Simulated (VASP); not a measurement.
Elastic constants (GPa) of a crystal from r2SCAN meta-GGA, VASP's PBE PAW potentials (set 64) (VASP 6.6.1):

```
       xx     yy     zz    yz    xz    xy
--  -----  -----  -----  ----  ----  ----
xx  173.6  128.4  128.4   0.0   0.0   0.0
yy  128.4  173.6  128.4   0.0   0.0   0.0
zz  128.4  128.4  173.6   0.0   0.0   0.0
yz    0.0    0.0    0.0  24.6   0.0   0.0
xz    0.0    0.0    0.0   0.0  24.6   0.0
xy    0.0    0.0    0.0   0.0   0.0  24.6
```

Finite-difference elastic constants of metals are sensitive to mesh and smearing (here 8×8×8 k-points and 0.1 eV); shear constants can be off by tens of GPa.

**Question.** Work out the Voigt, Reuss and Hill moduli, Young's modulus and Poisson's ratio.

**Answer.** All eigenvalues are positive (smallest 24.6 GPa), so the crystal is elastically stable at this level. K_V = (C11+C22+C33+2(C12+C13+C23))/9 = (520.8 + 2×385.2)/9 = 143.5 GPa; G_V = (520.8 − 385.2 + 3×73.8)/15 = 23.8 GPa. From the compliances, K_R = 143.5 GPa and G_R = 23.8 GPa. Hill: K = 143.5 GPa, G = 23.8 GPa, E = 9KG/(3K+G) = 67.7 GPa, ν = (3K−2G)/(2(3K+G)) = 0.421. K/G = 6.03, above Pugh's 1.75; universal anisotropy A^U = 0.01.

**Question.** With a density of 8.06 g/cm³, what are the mean sound speeds?

**Answer.** v_l = √((K+4G/3)/ρ) = 4.66 km/s and v_t = √(G/ρ) = 1.72 km/s. The crystal is PtAl2 (fluorite), cubic.

The compound is PtAl2 in the fluorite structure. It was relaxed first.
